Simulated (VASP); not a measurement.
# Cs2HgAuBr6 (Fm-3m) in VASP: relaxation of the atoms with PBEsol

Aim: the relaxation of the atoms of Cs2HgAuBr6 with PBEsol.

All numbers are computed with VASP 6.6.1; they aren't measurements. Logs are shortened: lines on timing, memory, paths and dates and some standing lists are left out, and cuts for length are marked.

**1. The cell of the first run**

The structure is cubic, space group Fm-3m (No. 225). The conventional cell has a = 11.130 Å, b = 11.130 Å, c = 11.130 Å, α = 90.00°, β = 90.00°, γ = 90.00°. Hg (site symmetry m-3m) has 6 Br at 2.79 Å within 3.7 Å. Within 3.7 Å of Au (site symmetry m-3m) lie 6 Br at 2.78 Å. Cs (site symmetry -43m) has 12 Br at 3.94 Å and 4 Hg at 4.82 Å and 4 Au at 4.82 Å within 5.2 Å. Br (site symmetry 4mm) has 1 Au at 2.78 Å and 1 Hg at 2.79 Å within 3.7 Å.

**2. Relaxation of the atoms, PBEsol**

The input, INCAR:

```
SYSTEM = Cs2HgAuBr6
PREC = Accurate
ENCUT = 520
EDIFF = 1E-6
ISMEAR = -1
SIGMA = 0.1
LREAL = .False.
LASPH = .True.
NELM = 60
ALGO = Normal
ISIF = 2
LWAVE = .False.
LCHARG = .False.
GGA = PS
IBRION = 2
NSW = 60
EDIFFG = -0.01
KPAR = 2
```

The input, KPOINTS:

```
Automatic mesh
0
Gamma
  5 5 5
  0 0 0
```

The input, POSCAR:

```
Cs2HgAuBr6
1.0
    0.0000000000      5.5649420000      5.5649420000
    5.5649420000      0.0000000000      5.5649420000
    5.5649420000      5.5649420000      0.0000000000
Hg Au Cs Br
1 1 2 6
Direct
    0.0000000000      0.0000000000      0.0000000000
    0.5000000000      0.5000000000      0.5000000000
    0.2500000000      0.2500000000      0.2500000000
    0.7500000000      0.7500000000      0.7500000000
    0.2505500000      0.7494500000      0.2505500000
    0.2505500000      0.7494500000      0.7494500000
    0.7494500000      0.2505500000      0.7494500000
    0.7494500000      0.2505500000      0.2505500000
    0.2505500000      0.2505500000      0.7494500000
    0.7494500000      0.7494500000      0.2505500000
```

Potentials or basis: VASP PAW PBE potentials, release 64 (Hg, Au, Cs_sv, Br).

Started as:

```bash
cat potpaw_PBE.64/Hg/POTCAR potpaw_PBE.64/Au/POTCAR potpaw_PBE.64/Cs_sv/POTCAR potpaw_PBE.64/Br/POTCAR > POTCAR
mpirun -np 2 vasp_std > vasp.out
```

OUTCAR:

```text
SYSTEM = Cs2HgAuBr6
   PREC = Accurate
   ENCUT = 520
   EDIFF = 1E-6
   ISMEAR = -1
   LREAL = .False.
   LASPH = .True.
   NELM = 60
   ISIF = 2
   GGA = PS
   IBRION = 2
   NSW = 60
   EDIFFG = -0.01

 ion  position               nearest neighbor table
   1  0.000  0.000  0.000-   5 2.79   6 2.79   7 2.79   8 2.79   9 2.79  10 2.79
   2  0.500  0.500  0.500-   5 2.78   6 2.78   7 2.78   8 2.78   9 2.78  10 2.78
   3  0.250  0.250  0.250-
   4  0.750  0.750  0.750-
   5  0.251  0.749  0.251-   2 2.78   1 2.79
   6  0.251  0.749  0.749-   2 2.78   1 2.79
   7  0.749  0.251  0.749-   2 2.78   1 2.79
   8  0.749  0.251  0.251-   2 2.78   1 2.79
   9  0.251  0.251  0.749-   2 2.78   1 2.79
  10  0.749  0.749  0.251-   2 2.78   1 2.79

  LATTYP: Found a face centered cubic cell.
 ALAT       =    11.1298840000

  Lattice vectors:

 A1 = (   0.0000000000,   5.5649420000,   5.5649420000)
 A2 = (   5.5649420000,   0.0000000000,   5.5649420000)
 A3 = (   5.5649420000,   5.5649420000,   0.0000000000)

Analysis of symmetry for initial positions (statically):
=====================================================================
 Subroutine PRICEL returns:
 Original cell was already a primitive cell.

 Routine SETGRP: Setting up the symmetry group for a
 face centered cubic supercell.

 Subroutine GETGRP returns: Found 48 space group operations
 (whereof 48 operations were pure point group operations)
 out of a pool of 48 trial point group operations.

The static configuration has the point symmetry O_h .

Analysis of symmetry for dynamics (positions and initial velocities):
=====================================================================
 Subroutine PRICEL returns:
 Original cell was already a primitive cell.

 Routine SETGRP: Setting up the symmetry group for a
 face centered cubic supercell.

 Subroutine GETGRP returns: Found 48 space group operations
 (whereof 48 operations were pure point group operations)
 out of a pool of 48 trial point group operations.

The dynamic configuration has the point symmetry O_h .

 Subroutine INISYM returns: Found 48 space group operations
 (whereof 48 operations are pure point group operations),
 and found     1 'primitive' translations

----------------------------------------------------------------------------------------

                                     Primitive cell

  volume of cell :     344.6767

  direct lattice vectors                    reciprocal lattice vectors
     0.000000000  5.564942000  5.564942000    -0.089848196  0.089848196  0.089848196
     5.564942000  0.000000000  5.564942000     0.089848196 -0.089848196  0.089848196
     5.564942000  5.564942000  0.000000000     0.089848196  0.089848196 -0.089848196

  length of vectors
     7.870016450  7.870016450  7.870016450     0.155621641  0.155621641  0.155621641

  position of ions in fractional coordinates (direct lattice)
     0.000000000  0.000000000  0.000000000
     0.500000000  0.500000000  0.500000000
     0.250000000  0.250000000  0.250000000
     0.750000000  0.750000000  0.750000000
     0.250550000  0.749450000  0.250550000
     0.250550000  0.749450000  0.749450000
     0.749450000  0.250550000  0.749450000
     0.749450000  0.250550000  0.250550000
     0.250550000  0.250550000  0.749450000
     0.749450000  0.749450000  0.250550000

  ion indices of the primitive-cell ions
   primitive index   ion index
                 1           1
                 2           2
                 3           3
                 4           4
                 5           5
                 6           6
                 7           7
                 8           8
                 9           9
                10          10

----------------------------------------------------------------------------------------

 KPOINTS: Automatic mesh

Automatic generation of k-mesh.
 Grid dimensions read from file:
 generate k-points for:    5    5    5

 Generating k-lattice:

  Cartesian coordinates                     Fractional coordinates (reciprocal lattice)
    -0.017969639  0.017969639  0.017969639     0.200000000  0.000000000  0.000000000
     0.017969639 -0.017969639  0.017969639     0.000000000  0.200000000  0.000000000
     0.017969639  0.017969639 -0.017969639     0.000000000  0.000000000  0.200000000

  Length of vectors
     0.031124328  0.031124328  0.031124328

  Shift w.r.t. Gamma in fractional coordinates (k-lattice)
     0.000000000  0.000000000  0.000000000

 Subroutine IBZKPT returns following result:
 ===========================================

 Found     10 irreducible k-points:

 Following reciprocal coordinates:
            Coordinates               Weight
  0.000000  0.000000  0.000000      1.000000
  0.200000  0.000000  0.000000      8.000000
  0.400000  0.000000  0.000000      8.000000
  0.200000  0.200000  0.000000      6.000000
  0.400000  0.200000  0.000000     24.000000
 -0.400000  0.200000  0.000000     24.000000
 -0.200000  0.200000  0.000000     12.000000
  0.400000  0.400000  0.000000      6.000000
 -0.400000  0.400000  0.000000     12.000000
 -0.400000  0.400000  0.200000     24.000000
   k-points           NKPTS =     10   k-points in BZ     NKDIM =     10   number of bands    NBANDS=     49
   number of dos      NEDOS =    301   number of ions     NIONS =     10
   total plane-waves  NPLWV = 216000
   dimension x,y,z NGX =    60 NGY =   60 NGZ =   60
   dimension x,y,z NGXF=   120 NGYF=  120 NGZF=  120
   ions per type =               1   1   2   6
   NGX,Y,Z   is equivalent  to a cutoff of  12.67, 12.67, 12.67 a.u.
   NGXF,Y,Z  is equivalent  to a cutoff of  25.35, 25.35, 25.35 a.u.
 SYSTEM =  Cs2HgAuBr6
   PREC   = accura    normal or accurate (medium, high low for compatibility)
   ISTART =      0    job   : 0-new  1-cont  2-samecut
   ICHARG =      2    charge: 1-file 2-atom 10-const
   ISPIN  =      1    spin polarized calculation?
   LNONCOLLINEAR =      F non collinear calculations
   LSORBIT =      F    spin-orbit coupling
   LASPH  =      T    aspherical Exc in radial PAW
   ENCUT  =  520.0 eV  38.22 Ry    6.18 a.u.  14.63 14.63 14.63*2*pi/ulx,y,z
   NELM   =     60;   NELMIN=  2; NELMDL= -5     # of ELM steps
   EDIFF  = 0.1E-05   stopping-criterion for ELM
   LREAL  =      F    real-space projection
   EDIFFG = -.1E-01   stopping-criterion for IOM
   NSW    =     60    number of steps for IOM
   IBRION =      2    ionic relax: 0-MD 1-quasi-New 2-CG
   NFREE  =      1    steps in history (QN), initial steepest desc. (CG)
   ISIF   =      2    stress and relaxation
   ISYM   =      2    0-nonsym 1-usesym 2-fastsym
   POTIM  = 0.5000    time-step for ionic-motion
   TEBEG  =    0.0;   TEEND  =   0.0 temperature during run
   PSTRESS=    0.0 pullay stress
   NELECT =      83.0000    total number of electrons
   NUPDOWN=      -1.0000    fix difference up-down
   EMIN   =  10.00;   EMAX   =-10.00  energy-range for DOS
   EFERMI =   0.00;   METHOD = LEGACY
   ISMEAR =    -1;   SIGMA  =   0.10  broadening in eV -4-tet -1-fermi 0-gaus
   EFERMI_NEDOS =   21; number of points for ismear=-14 and -15
   IALGO  =     38    algorithm
   IMIX   =      4    mixing-type and parameters
     AMIX     =   0.40;   BMIX     =  1.00
     AMIX_MAG =   1.60;   BMIX_MAG =  1.00
  volume/ion in A,a.u.               =      34.47       232.60
  Fermi-wavevector in a.u.,A,eV,Ry     =   1.018506  1.924697 14.114062  1.037354
  Thomas-Fermi vector in A             =   2.151967
   LORBIT       =      0    0 simple, 1 ext, 2 COOP (PROOUT), +10 PAW based schemes
   GGA     = PS    functional components
   LHFCALC =     F    Hartree Fock is set to
   AEXX    =    0.0000 exact exchange contribution
   IVDW    =     0    specifies the selected vdW correction
   LEPSILON=     F    determine dielectric tensor
   LRPA    =     F    only Hartree local field effects (RPA)
 conjugate gradient relaxation of ions
 non-spin polarized calculation
  energy-cutoff  :      520.00
  volume of cell :      344.68
 maximum number of plane-waves:      9377
   NGX = 29   NGY = 29   NGZ = 29

--------------------------------------- Ionic step        1  -------------------------------------------

 number of electron      82.9999994 magnetization

 Free energy of the ion-electron system (eV)
  ---------------------------------------------------
  ext. energy  EPLUGINS =         0.00000000
  ---------------------------------------------------
  free energy    TOTEN  =       -26.44978063 eV

  energy without entropy =      -26.36048686  energy(sigma->0) =      -26.40513375

------------------------ aborting loop because EDIFF is reached ----------------------------------------

  FORCE on cell =-STRESS in cart. coord.  units (eV):
  Direction    XX          YY          ZZ          XY          YZ          ZX
  --------------------------------------------------------------------------------------
  -------------------------------------------------------------------------------------
  Total       -4.0893733     -4.0893733     -4.0893733     -0.0000000      0.0000000     -0.0000000
  in kB      -19.0088312    -19.0088312    -19.0088312     -0.0000000      0.0000000     -0.0000000
  external PRESSURE =     -19.0088312 kB  Pullay stress =       0.0000000 kB

 VOLUME and BASIS-vectors are now :
 -----------------------------------------------------------------------------
  energy-cutoff  :      520.00
  volume of cell :      344.68
      direct lattice vectors                 reciprocal lattice vectors
     0.000000000  5.564942000  5.564942000    -0.089848196  0.089848196  0.089848196
     5.564942000  0.000000000  5.564942000     0.089848196 -0.089848196  0.089848196
     5.564942000  5.564942000  0.000000000     0.089848196  0.089848196 -0.089848196
[... 90 lines left out ...]
 -----------------------------------------------------------------------------------
      0.00000      0.00000      0.00000         0.000000     -0.000000     -0.000000
      5.56494      5.56494      5.56494         0.000000     -0.000000     -0.000000
      2.78247      2.78247      2.78247         0.000000     -0.000000     -0.000000
      8.34741      8.34741      8.34741         0.000000     -0.000000     -0.000000
      5.56494      2.86798      5.56494         0.000000      0.014958     -0.000000
      8.26190      5.56494      5.56494        -0.014958     -0.000000     -0.000000
      5.56494      8.26190      5.56494         0.000000     -0.014958     -0.000000
      2.86798      5.56494      5.56494         0.014958     -0.000000     -0.000000
      5.56494      5.56494      2.86798         0.000000     -0.000000      0.014958
      5.56494      5.56494      8.26190         0.000000     -0.000000     -0.014958
 -----------------------------------------------------------------------------------
    total drift:                                0.000000      0.000000     -0.000000

  FREE ENERGIE OF THE ION-ELECTRON SYSTEM (eV)
  ---------------------------------------------------
  free  energy   TOTEN  =       -26.5512108817 eV

  energy  without entropy=      -26.4646576164  energy(sigma->0) =      -26.50793425

--------------------------------------- Ionic step        4  -------------------------------------------

 number of electron      82.9999994 magnetization

 Free energy of the ion-electron system (eV)
  ---------------------------------------------------
  ext. energy  EPLUGINS =         0.00000000
  ---------------------------------------------------
  free energy    TOTEN  =       -26.55134478 eV

  energy without entropy =      -26.46495272  energy(sigma->0) =      -26.50814875

 E-fermi :   0.6558     XC(G=0):  -8.4640

 val. band max:        0.5732170730   @ k =  -0.4000   0.4000   0.2000
 cond. band min:       0.8318552517   @ k =   0.2000   0.0000   0.0000
 fundamental gap:      0.2586381787
 Fermi energy:         0.6557838582

 k-point     1 :       0.0000    0.0000    0.0000
  band No.  band energies     occupation
      1     -19.7342      2.00000
      2     -19.7264      2.00000
      3     -13.7868      2.00000
      4     -13.3501      2.00000
      5     -13.3501      2.00000
      6     -13.3501      2.00000
[... 531 lines left out ...]
 POSITION                                       TOTAL-FORCE (eV/Angst)
 -----------------------------------------------------------------------------------
     11.12988      5.56494      5.56494        -0.000000      0.000000     -0.000000
      5.56494      5.56494      5.56494        -0.000000      0.000000     -0.000000
      2.78247      2.78247      2.78247        -0.000000      0.000000      0.000000
      8.34741      8.34741      8.34741        -0.000000      0.000000     -0.000000
      5.56494      2.87099      5.56494        -0.000000     -0.000445      0.000000
      8.25889      5.56494      5.56494         0.000445      0.000000      0.000000
      5.56494      8.25889      5.56494        -0.000000      0.000445      0.000000
      2.87099      5.56494      5.56494        -0.000445      0.000000      0.000000
      5.56494      5.56494      2.87099        -0.000000      0.000000     -0.000445
      5.56494      5.56494      8.25889        -0.000000      0.000000      0.000445
 -----------------------------------------------------------------------------------
    total drift:                                0.000000     -0.000000     -0.000000

  FREE ENERGIE OF THE ION-ELECTRON SYSTEM (eV)
  ---------------------------------------------------
  free  energy   TOTEN  =       -26.5513447759 eV

  energy  without entropy=      -26.4649527238  energy(sigma->0) =      -26.50814875

 reached required accuracy - stopping structural energy minimisation
```

It took 4.9 min on 2 MPI ranks of Intel Xeon Platinum 8259CL at 2.50GHz (Skylake/Cascade Lake), shared host; peak memory 0.64 GiB.

What came out:

```yaml
Free_energy: -26.5513 eV
Energy_gained_by_relaxing: 10.2 meV/atom
Ionic_steps: 4
Pressure_after_relaxing: -1.7 GPa
Band_gap_on_the_k_mesh: zero (an odd number of electrons rules out a gap without spin polarisation)
```

The path:
| step | energy change (eV) | largest force (eV/Å) | pressure (GPa) |
| --- | --- | --- | --- |
| 1 | 0.0000 | 0.4114 | -1.90 |
| 2 | -0.0430 | 0.3112 | -1.92 |
| 3 | -0.1014 | 0.0150 | -1.76 |
| 4 | -0.1016 | 0.0004 | -1.75 |

Final structure:
```yaml
crystal:
  lattice:
    - [0.00000, 5.56494, 5.56494]
    - [5.56494, 0.00000, 5.56494]
    - [5.56494, 5.56494, 0.00000]
  atoms:
    - { symbol: Hg, position: [0.00000, 0.00000, 0.00000] }
    - { symbol: Au, position: [0.50000, 0.50000, 0.50000] }
    - { symbol: Cs, position: [0.25000, 0.25000, 0.25000] }
    - { symbol: Cs, position: [0.75000, 0.75000, 0.75000] }
    - { symbol: Br, position: [0.25795, 0.74205, 0.25795] }
    - { symbol: Br, position: [0.25795, 0.74205, 0.74205] }
    - { symbol: Br, position: [0.74205, 0.25795, 0.74205] }
    - { symbol: Br, position: [0.74205, 0.25795, 0.25795] }
    - { symbol: Br, position: [0.25795, 0.25795, 0.74205] }
    - { symbol: Br, position: [0.74205, 0.74205, 0.25795] }
```

Caveat: the PAW data sets were made with another functional, which shifts forces and pressure a little; spin-orbit coupling is left out, which moves the levels of the heavy elements; an odd number of electrons without spin polarisation forces a metal; a magnetic or distorted state may lie lower.

The gap in the log of VASP goes by the Fermi energy; the results here count the filled bands.